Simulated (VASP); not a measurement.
```xyz
2
Lattice="2.9658 0.0000 0.0000 0.0000 2.9658 0.0000 0.0000 0.0000 2.9658" Properties=species:S:1:pos:R:3 pbc="T T T"
Ti     0.0000     0.0000     0.0000
Co     1.4829     1.4829     1.4829
```

Method: PBE GGA, VASP's PBE PAW potentials (set 64) (plane waves; VASP). Run with 480 eV cut-off, 16×16×16 Γ-centred mesh, first-order Methfessel-Paxton smearing of 0.10 eV, potentials Ti_sv Co.

Each row applies one change to this cell, which was relaxed at other settings and keeps the small stress of the first row; at a fixed cut-off the stress holds a Pulay part, so it need not integrate to ΔE exactly. Stress is in GPa, positive when the cell is compressed.

| change | ΔE (meV/atom) | σxx | σyy | σzz | largest shear component, with its sign (GPa) | largest force (eV/Å) |
|---|---|---|---|---|---|---|
| none | 0.0 | 0.54 | 0.54 | 0.54 | 0.00 | 0.000 |
| isotropic strain of +0.5 % | 0.8 | -2.08 | -2.08 | -2.08 | 0.00 | 0.000 |
| isotropic strain of -0.5 % | ___ | ___ | ___ | ___ | ___ | ___ |
| isotropic strain of +1.0 % | 4.7 | -4.52 | -4.52 | -4.52 | 0.00 | 0.000 |
| isotropic strain of -1.0 % | 8.5 | 6.33 | 6.33 | 6.33 | 0.00 | 0.000 |
| isotropic strain of +1.5 % | 11.6 | -6.79 | -6.79 | -6.79 | 0.00 | 0.000 |
| isotropic strain of -1.5 % | 18.0 | 9.52 | 9.52 | 9.52 | 0.00 | 0.000 |
| isotropic strain of +2.0 % | 21.4 | -8.92 | -8.92 | -8.92 | 0.00 | 0.000 |
| isotropic strain of -2.0 % | 31.4 | 12.92 | 12.92 | 12.92 | 0.00 | 0.000 |
| isotropic strain of +2.5 % | ___ | ___ | ___ | ___ | ___ | ___ |
| isotropic strain of -2.5 % | 48.7 | 16.54 | 16.54 | 16.54 | 0.00 | 0.000 |
| isotropic strain of +3.0 % | 48.9 | -12.75 | -12.75 | -12.75 | 0.00 | 0.000 |
| isotropic strain of -3.0 % | 70.2 | 20.40 | 20.40 | 20.40 | 0.00 | 0.000 |

Task: Fill in the missing entries.

Result: 
- isotropic strain of +2.5 %, ΔE (meV/atom): 33.9
- isotropic strain of +2.5 %, σxx: -10.90
- isotropic strain of +2.5 %, σyy: -10.90
- isotropic strain of +2.5 %, σzz: -10.90
- isotropic strain of +2.5 %, largest shear component, with its sign (GPa): 0.00
- isotropic strain of +2.5 %, largest force (eV/Å): 0.000
- isotropic strain of -0.5 %, ΔE (meV/atom): 2.5
- isotropic strain of -0.5 %, σxx: 3.34
- isotropic strain of -0.5 %, σyy: 3.34
- isotropic strain of -0.5 %, σzz: 3.34
- isotropic strain of -0.5 %, largest shear component, with its sign (GPa): 0.00
- isotropic strain of -0.5 %, largest force (eV/Å): 0.000

Failed runs are left out, and for metals the shear rows, which the mesh's noise covers.

The compound is TiCo in the CsCl type structure. The run is not spin-polarised, so no magnetic state was tried. The electron count is odd and the run is not spin-polarised, which forces a metal.
